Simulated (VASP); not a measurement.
Computed with PBEsol GGA, VASP's PBE PAW potentials (set 64) (plane waves; VASP).

VASP ran on this input.

File POSCAR:
```
MoSe2
1
    1.6342173944    -2.8305479709     0.0000000000
    1.6342173944     2.8305479709     0.0000000000
   -0.0000000000    -0.0000000000    12.9409767279
Mo Se
2 4
Direct
  0.3333330000   0.6666670000   0.2500000000
  0.6666670000   0.3333330000   0.7500000000
  0.3333330000   0.6666670000   0.8788254749
  0.6666670000   0.3333330000   0.3788254749
  0.6666670000   0.3333330000   0.1211745251
  0.3333330000   0.6666670000   0.6211745251
```

**INCAR**
```
ALGO  =  Normal
EDIFF  =  1E-8
ENCUT  =  400
GGA  =  PS
IBRION  =  8
ISMEAR  =  0
LASPH  =  .TRUE.
LCHARG  =  .FALSE.
LEPSILON  =  .TRUE.
LMAXMIX  =  4
LREAL  =  .FALSE.
LWAVE  =  .FALSE.
NELM  =  100
NSW  =  1
PREC  =  Accurate
SIGMA  =  0.01
SYSTEM  =  MoSe2
```

File KPOINTS:
```
Automatic mesh
0
Gamma
10 10 3
0 0 0
```

POTCAR, in this order: Mo_sv Se (PBE.64 set). Program: vasp_std.

What VASP printed:

File OUTCAR:
```


 HEAD OF MICROSCOPIC STATIC DIELECTRIC TENSOR (INDEPENDENT PARTICLE, excluding Hartree and local field effects)
 ------------------------------------------------------
          17.504563     0.000000     0.000000
           0.000000    17.504568     0.000000
           0.000000     0.000000    11.789169
 ------------------------------------------------------

 MACROSCOPIC STATIC DIELECTRIC TENSOR (including local field effects in DFT)
 ------------------------------------------------------
          16.611258     0.000000     0.000000
           0.000000    16.611263    -0.000000
           0.000000    -0.000000     8.223843
 ------------------------------------------------------

 PIEZOELECTRIC TENSOR (including local field effects)  for field in x, y, z        (e  Angst)
          XX          YY          ZZ          XY          YZ          ZX
  --------------------------------------------------------------------------------
  x     0.00000     0.00000     0.00000     0.00000     0.00000     0.00000
  y     0.00000     0.00000     0.00000     0.00000     0.00000     0.00000
  z     0.00000     0.00000     0.00000     0.00000     0.00000     0.00000

 PIEZOELECTRIC TENSOR (including local field effects)  for field in x, y, z        (C/m^2)
          XX          YY          ZZ          XY          YZ          ZX
  --------------------------------------------------------------------------------
  x     0.00000     0.00000     0.00000     0.00000     0.00000     0.00000
  y     0.00000     0.00000     0.00000     0.00000     0.00000     0.00000
  z     0.00000     0.00000     0.00000     0.00000     0.00000     0.00000

 BORN EFFECTIVE CHARGES (including local field effects) (in |e|, cummulative output)
 ---------------------------------------------------------------------------------
 ion    1
    1    -1.85974     0.00000     0.00000
    2     0.00000    -1.85974     0.00000
    3     0.00000     0.00000    -1.06100
 ion    2
    1    -1.85974     0.00000     0.00000
    2     0.00000    -1.85974     0.00000
    3     0.00000     0.00000    -1.06100
 ion    3
    1     0.92987     0.00000    -0.00000
    2     0.00000     0.92987    -0.00000
    3    -0.00000     0.00000     0.53050
 ion    4
    1     0.92987     0.00000     0.00000
    2     0.00000     0.92987     0.00000
    3    -0.00000     0.00000     0.53050
 ion    5
    1     0.92987     0.00000    -0.00000
    2     0.00000     0.92987    -0.00000
    3     0.00000     0.00000     0.53050
 ion    6
    1     0.92987     0.00000     0.00000
    2     0.00000     0.92987     0.00000
    3     0.00000     0.00000     0.53050
```
(Selected blocks of OUTCAR.)

File OUTCAR:
```
 val. band max:        6.4130005175   @ k =   0.0000   0.0000   0.0000

 cond. band min:       7.2429305269   @ k =   0.2000   0.2000   0.0000


 Fermi energy:         6.5141683921

 k-point     1 :       0.0000    0.0000    0.0000
  band No.  band energies     occupation
      1     -54.6254      2.00000
      2     -54.6254      2.00000
      3     -28.8416      2.00000
      4     -28.8414      2.00000
      5     -28.6257      2.00000
      6     -28.6257      2.00000
      7     -28.6256      2.00000
      8     -28.6256      2.00000
      9      -8.4819      2.00000
     10      -8.1875      2.00000
     11      -7.5203      2.00000
     12      -7.0764      2.00000
     13      -0.1254      2.00000
     14       1.0261      2.00000
     15       2.9588      2.00000
     16       3.9079      2.00000
     17       3.9079      2.00000
     18       3.9230      2.00000
     19       3.9230      2.00000
     20       4.9169      2.00000
     21       4.9170      2.00000
     22       4.9629      2.00000
     23       4.9629      2.00000
     24       5.2529      2.00000
     25       5.6062      2.00000
     26       6.4130      2.00000
     27       8.9906      0.00000
     28       8.9907      0.00000
     29       9.0589      0.00000
     30       9.0592      0.00000
     31       9.1758      0.00000

 k-point     2 :       0.1000    0.0000    0.0000
  band No.  band energies     occupation
      1     -54.6229      2.00000
      2     -54.6228      2.00000
      3     -28.8357      2.00000
      4     -28.8353      2.00000
      5     -28.6538      2.00000
      6     -28.6537      2.00000
      7     -28.6321      2.00000
      8     -28.6320      2.00000
      9      -8.3374      2.00000
     10      -8.0459      2.00000
     11      -7.4337      2.00000
     12      -7.0056      2.00000
     13       0.0497      2.00000
     14       1.1981      2.00000
     15       2.8001      2.00000
     16       3.5379      2.00000
     17       3.5705      2.00000
...
```

The dielectric response may not be converged in the k-mesh; for small gaps it tends to come out too large. Without a dispersion term in the relaxation, distances and binding between the weakly bound layers, chains or molecules are unreliable, and so is what depends on them.

The compound is MoSe2 in the 2H layered structure. It was relaxed first.
